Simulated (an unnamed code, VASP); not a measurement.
# CuF in two plane-wave programs, part 2 of 2

Aim: how closely do two programs agree when they are given the same cell, functional and k mesh? The cell is generated by rule, not measured, and may not be a known phase. Of the first pair: The two relaxations start from unlike cells of this crystal (the structure described is the unnamed code's start), so only their ends are compared.

VASP 6.6.1 and the unnamed code.

So far: The structure; the unnamed code: relaxation of cell and atoms, PBE, pair 1; VASP: relaxation of cell and atoms, PBE, pair 1; Differences.

## 5. VASP: relaxation of cell and atoms, PBE, pair 2

Level of this step: PBE, no spin polarisation; plane waves and PAW (Cu, F); invented cell (VASP).

The relaxed volume is the usual yardstick between codes: in a stiff, nearly cubic crystal its relative difference is about their pressure difference at one cell divided by the bulk modulus. Its start cell is another than that of the pair before, and may be another structure of the material.

File INCAR:

```
SYSTEM = CuF
PREC = Accurate
ENCUT = 600
EDIFF = 1E-07
NELM = 120
ISMEAR = 1
SIGMA = 0.15
LREAL = .FALSE.
ALGO = Normal
GGA = PE
NBANDS = 24
LASPH = .TRUE.
LORBIT = 11
LWAVE = .FALSE.
LCHARG = .FALSE.
ISIF = 3
IBRION = 2
NSW = 80
EDIFFG = -0.005
GGA_COMPAT = .FALSE.
NELMIN = 4
KPAR = 2
```

File POSCAR:

```
CuF
1.0
    3.5348720000      0.0000000000      0.0000000000
   -1.7674360000      3.0612890000      0.0000000000
    0.0000000000      0.0000000000      5.5225720000
Cu F
2 2
Direct
    0.3333331700      0.6666666667      0.2500000000
    0.6666665034      0.3333333333      0.7500000000
    0.6666665034      0.3333333333      0.2500000000
    0.3333331700      0.6666666667      0.7500000000
```

File KPOINTS:

```
Automatic mesh
0
Gamma
12 12 8
0 0 0
```

Potentials, in the order of the species: Cu and F (PBE family, release 64).

Command:

```console
$ mpirun -np 2 vasp_std
```

Numbers of over 12 decimals in the logs are rounded to 6 here.

The program printed:

```text
[... set-up lines as in an earlier step ...]
 entering main loop
       N       E                     dE             d eps       ncg     rms          rms(c)
DAV:   1     0.381924645488E+03    0.38192E+03   -0.19127E+04  4568   0.235E+03
DAV:   2     0.380871421864E+02   -0.34384E+03   -0.32463E+03  4736   0.438E+02
DAV:   3    -0.145146079145E+02   -0.52602E+02   -0.51229E+02  6232   0.194E+02
DAV:   4    -0.159530523151E+02   -0.14384E+01   -0.14340E+01  5368   0.337E+01
[...]
DAV:  13    -0.142962091820E+02   -0.26066E-05   -0.19105E-05  5960   0.518E-02    0.536E-03
DAV:  14    -0.142962098421E+02   -0.66008E-06   -0.29276E-06  5944   0.170E-02    0.157E-03
DAV:  15    -0.142962098441E+02   -0.20464E-08   -0.39150E-07  4704   0.910E-03
   1 F= -.14296210E+02 E0= -.14295527E+02  d E =-.142962E+02
[... from here on, the cycles between the ionic steps are left out ...]
   2 F= -.14296387E+02 E0= -.14295714E+02  d E =-.177478E-03
   3 F= -.14296593E+02 E0= -.14295947E+02  d E =-.383180E-03
   4 F= -.14296703E+02 E0= -.14296055E+02  d E =-.109939E-03
   5 F= -.14296962E+02 E0= -.14296312E+02  d E =-.368835E-03
   6 F= -.14297138E+02 E0= -.14296485E+02  d E =-.544667E-03
   7 F= -.14297139E+02 E0= -.14296487E+02  d E =-.546262E-03
[...]
reached required accuracy - stopping structural energy minimisation
```

OUTCAR, selected parts (step 5):

```text
  Total       -0.0025141     -0.0025141     -0.0058812      0.0000000      0.0000000      0.0000000
  in kB       -0.0680562     -0.0680562     -0.1592043      0.0000000      0.0000000      0.0000000
  external PRESSURE =      -0.0984389 kB  Pullay stress =       0.0000000 kB

 POSITION                                       TOTAL-FORCE (eV/Angst)
 -----------------------------------------------------------------------------------
     -0.00000      2.04649      1.35985        -0.000000     -0.000000      0.000000
      1.77231      1.02324      4.07954        -0.000000      0.000000      0.000000
      1.77231      1.02324      1.35985         0.000000     -0.000000      0.000000
     -0.00000      2.04649      4.07954        -0.000000     -0.000000     -0.000000
 -----------------------------------------------------------------------------------
    total drift:                                0.002031     -0.000045     -0.000000

  FREE ENERGIE OF THE ION-ELECTRON SYSTEM (eV)
  ---------------------------------------------------
  free  energy   TOTEN  =       -14.2971392865 eV

  energy  without entropy=      -14.2951816346  energy(sigma->0) =      -14.29648674

[... 1 part as in an earlier step ...]

[... 3 further parts left out ...]
[key lines of the parts left out:]
E-fermi :   2.5839
```

## 6. The unnamed code: relaxation of cell and atoms, PBE, pair 2

The same cell, functional, mesh and smearing now go to the unnamed code, which takes its cutoff from its data sets.

The cell is taken from a series of runs on this material, whose earlier steps may have relaxed, scaled, displaced or heated it; both programs get it as it stands.

File input.yaml:

```yaml
crystal:
  lattice:
    - [3.5348722285, 0.0, 0.0]
    - [-1.7674361142, 3.061289149, 0.0]
    - [0.0, 0.0, 5.5225723557]
  atoms:
    - { symbol: Cu, position: [0.3333333333, 0.6666666667, 0.25] }
    - { symbol: Cu, position: [0.6666666667, 0.3333333333, 0.75] }
    - { symbol: F, position: [0.6666666667, 0.3333333333, 0.25] }
    - { symbol: F, position: [0.3333333333, 0.6666666667, 0.75] }
kpoints:
  mp_grid: { grid: [12, 12, 8] }
hamiltonian:
  xc: pbe
scf:
  occupations: { method: methfessel_paxton, width: 0.15 }
output:
  forces: true
  stress: true
  eigenvalues: true
relax:
  adjacent_minimum: "off"
  f_tol: 0.001
  max_steps: 60
  cell: { stress_tol: 0.01 }
```

Command:

```console
$ dft run input.yaml --threads 4 --pin off --max-ram 7168MiB --backend cpu --events-out ev --progress --plain --runs-dir out
```

The program printed:

```text
[...]
Crystal: 4 atoms, lattice volume = 59.761 Å³
Basis set: ecut = 420 eV, 1141 PW (Γ), exchange–correlation on 48×48×80 points (8 copies of the dense FFT grid, shifted against one another)
Bands: 32, of which v1, the nominal top of the filled ones, is band 26 counted from 1 (25 counted from 0)
Symmetry: 24 space group operations
[...]
k-points: 95 of 1152
[...]
--- Relaxed structure (6 steps of the walk, 6 accepted, 2 SCFs on fresh bases) ---
[...]
cell:  # Å, volume = 59.8254 Å³
    - [3.533679, -2.8857828452973355e-11, 0]
    - [-1.766840, 3.060256, 0]
    - [0, 0, 5.532232]
  atoms:
    - { symbol: Cu, position: [0.333333, 0.666667, 0.250000] }
    - { symbol: Cu, position: [0.666667, 0.333333, 0.750000] }
    - { symbol: F, position: [0.666667, 0.333333, 0.250000] }
    - { symbol: F, position: [0.333333, 0.666667, 0.750000] }
[key lines of the parts left out:]
SCF converged after 9 iterations
Free energy (F): -14864.639909 eV
Fermi energy:    6.965857 eV
P = ⅓ Tr σ = 0.0017 GPa (0.017 kbar)
```

Run time: 20 s. Hardware: 4 threads of Arm Neoverse V2, shared host.

## 7. Differences

What differs besides the data sets and the points named for the pairs above, as far as they apply: the data sets hold 52 valence electrons in the unnamed code (on its default PAW (the set named soft_2) files) and 36 in VASP. Total energies have different zeros and are not compared.

Compared:

| quantity | unnamed code | VASP | difference |
| --- | --- | --- | --- |
| volume (Å³) | 59.83 | 59.19 | +1.08 % |
| edge a after relaxation, in the typed setting (Å) | 3.534 | 3.545 | -0.31 % |
| edge c after relaxation, in the typed setting (Å) | 5.532 | 5.439 | +1.71 % |

## 8. VASP: relaxation of cell and atoms, PBE, pair 3

The relaxed volume is the usual yardstick between codes: in a stiff, nearly cubic crystal its relative difference is about their pressure difference at one cell divided by the bulk modulus.

INCAR, as its differences from that of step 5:

```diff
@@ -5,4 +5,4 @@
 NELM = 120
-ISMEAR = 1
-SIGMA = 0.15
+ISMEAR = 0
+SIGMA = 0.1
 LREAL = .FALSE.
```

File POSCAR:

```
CuF
1.0
    3.5475210000      0.0000000000      0.0000000000
   -1.7737610000      3.0722430000      0.0000000000
    0.0000000000      0.0000000000      5.4086280000
Cu F
2 2
Direct
    0.3333335213      0.6666667607      0.2500000000
    0.6666668547      0.3333334273      0.7500000000
    0.6666668547      0.3333334273      0.2500000000
    0.3333335213      0.6666667607      0.7500000000
```

KPOINTS is that of step 5.

Command:

```console
$ mpirun -np 2 vasp_std
```

The program printed:

```text
[... set-up lines as in an earlier step ...]
 entering main loop
       N       E                     dE             d eps       ncg     rms          rms(c)
DAV:   1     0.379894095245E+03    0.37989E+03   -0.19127E+04  4608   0.235E+03
DAV:   2     0.381426994797E+02   -0.34175E+03   -0.32303E+03  4776   0.439E+02
DAV:   3    -0.144899456280E+02   -0.52633E+02   -0.51093E+02  6160   0.194E+02
DAV:   4    -0.159516934505E+02   -0.14617E+01   -0.14580E+01  5408   0.341E+01
[...]
DAV:  13    -0.143015108969E+02   -0.28912E-05   -0.19280E-05  5752   0.491E-02    0.545E-03
DAV:  14    -0.143015115038E+02   -0.60691E-06   -0.26024E-06  6120   0.163E-02    0.149E-03
DAV:  15    -0.143015115053E+02   -0.14652E-08   -0.34898E-07  4760   0.901E-03
   1 F= -.14301512E+02 E0= -.14295026E+02  d E =-.143015E+02
[...]
2 F= -.14301525E+02 E0= -.14295042E+02  d E =-.132688E-04
[...]
3 F= -.14301540E+02 E0= -.14295059E+02  d E =-.287918E-04
[...]
4 F= -.14301566E+02 E0= -.14295090E+02  d E =-.549769E-04
[...]
5 F= -.14301598E+02 E0= -.14295131E+02  d E =-.868988E-04
[...]
reached required accuracy - stopping structural energy minimisation
```

OUTCAR, selected parts (step 8):

```text
  Total       -0.0133769     -0.0133769      0.0094206      0.0000000      0.0000000     -0.0000000
  in kB       -0.3624244     -0.3624243      0.2552355      0.0000001      0.0000000     -0.0000000
  external PRESSURE =      -0.1565377 kB  Pullay stress =       0.0000000 kB

 POSITION                                       TOTAL-FORCE (eV/Angst)
 -----------------------------------------------------------------------------------
      0.00000      2.04775      1.35701        -0.000000     -0.000000      0.000000
      1.77340      1.02387      4.07104        -0.000000     -0.000000      0.000000
      1.77340      1.02387      1.35701        -0.000000      0.000000      0.000000
      0.00000      2.04775      4.07104         0.000000     -0.000000      0.000000
 -----------------------------------------------------------------------------------
    total drift:                               -0.001021     -0.000589     -0.000020

  FREE ENERGIE OF THE ION-ELECTRON SYSTEM (eV)
  ---------------------------------------------------
  free  energy   TOTEN  =       -14.3015984041 eV

  energy  without entropy=      -14.2886631013  energy(sigma->0) =      -14.29513075

[... 2 parts as in an earlier step ...]

[... 2 further parts left out ...]
[key lines of the parts left out:]
E-fermi :   2.5934
```

## 9. The unnamed code: relaxation of cell and atoms, PBE, pair 3

The same cell, functional, mesh and smearing now go to the unnamed code, which takes its cutoff from its data sets.

The cell is taken from a series of runs on this material, whose earlier steps may have relaxed, scaled, displaced or heated it; both programs get it as it stands.

File input.yaml:

```yaml
crystal:
  lattice:
    - [3.547521178, 0.0, 0.0]
    - [-1.773760589, 3.0722434606, 0.0]
    - [0.0, 0.0, 5.4086279515]
  atoms:
    - { symbol: Cu, position: [0.3333333333, 0.6666666667, 0.25] }
    - { symbol: Cu, position: [0.6666666667, 0.3333333333, 0.75] }
    - { symbol: F, position: [0.6666666667, 0.3333333333, 0.25] }
    - { symbol: F, position: [0.3333333333, 0.6666666667, 0.75] }
kpoints:
  mp_grid: { grid: [12, 12, 8] }
hamiltonian:
  xc: pbe
scf:
  occupations: { method: gaussian, width: 0.1 }
output:
  forces: true
  stress: true
  eigenvalues: true
  write_density: true
  write_potential: true
  elf: true
  volumetric_format: npy
relax:
  adjacent_minimum: "off"
  f_tol: 0.005
  max_steps: 80
  cell: { stress_tol: 0.05 }
```

Command:

```console
$ dft run input.yaml --threads 4 --pin off --max-ram 7168MiB --backend cpu --events-out ev --progress --plain --runs-dir out
```

The program printed:

```text
[...]
Crystal: 4 atoms, lattice volume = 58.948 Å³
Basis set: ecut = 420 eV, 1141 PW (Γ), exchange–correlation on 48×48×80 points (8 copies of the dense FFT grid, shifted against one another)
Bands: 32, of which v1, the nominal top of the filled ones, is band 26 counted from 1 (25 counted from 0)
Symmetry: 24 space group operations
[...]
k-points: 95 of 1152
[...]
--- Relaxed structure (7 steps of the walk, 7 accepted, 3 SCFs on fresh bases) ---
[...]
cell:  # Å, volume = 59.7612 Å³
    - [3.534872, 0, 0.0]
    - [-1.767436, 3.061289, 0.0]
    - [0.0, 0.0, 5.522572]
  atoms:
    - { symbol: Cu, position: [0.333333, 0.666667, 0.25] }
    - { symbol: Cu, position: [0.666667, 0.333333, 0.75] }
    - { symbol: F, position: [0.666667, 0.333333, 0.25] }
    - { symbol: F, position: [0.333333, 0.666667, 0.75] }
[key lines of the parts left out:]
SCF converged after 7 iterations
Free energy (F): -14864.645765 eV
Fermi energy:    6.982649 eV
P = ⅓ Tr σ = 0.0106 GPa (0.106 kbar)
```

The job ended after 24 s (4 threads of Arm Neoverse V2, shared host).

## 10. Side by side

What differs besides the data sets and the points named for the pairs above, as far as they apply: the data sets hold 52 valence electrons in the unnamed code (on its default PAW (the set named soft_2) files) and 36 in VASP. Total energies have different zeros and are not compared.

Both answers:

| quantity | unnamed code | VASP | difference |
| --- | --- | --- | --- |
| volume (Å³) | 59.76 | 59.14 | +1.06 % |
| edge a after relaxation, in the typed setting (Å) | 3.535 | 3.547 | -0.34 % |
| edge c after relaxation, in the typed setting (Å) | 5.523 | 5.428 | +1.74 % |

## 11. Outcome

| Property | Result |
| --- | --- |
| difference in edge c after relaxation, in the typed setting (relaxation of cell and atoms, PBE, pair 1) | -0.47 % |
| difference in edge c after relaxation, in the typed setting (relaxation of cell and atoms, PBE, pair 2) | 1.7 % |
| difference in edge c after relaxation, in the typed setting (relaxation of cell and atoms, PBE, pair 3) | 1.7 % |

What this shows: The difference in edge c after relaxation, in the typed setting is 1.7 % (relaxation of cell and atoms, PBE, pair 3), beyond the 1.2 % picked in this series as the mark of a large difference, as far as the stopping tolerances let one tell. The data sets hold unlike numbers of valence electrons (52 in the unnamed code and 36 in VASP), so part of the differences may come from the potentials. How closely two codes agree says nothing of how well the functional describes the real material.

[Lines on the potential files, build, host, timing and source positions are cut from VASP's logs without a mark.]

[Logs are printed without paths, hosts, clocks, repeated set-up lines and the standing remarks that a program may print on its own settings, such as how far it seeks lower states.]

[Hosts, paths, dates, database ids (printed as entryN), source tags and the programs' standing remarks are cut or masked in the printed files.]

[VASP runs that did not converge can be left out without a line of their own.]
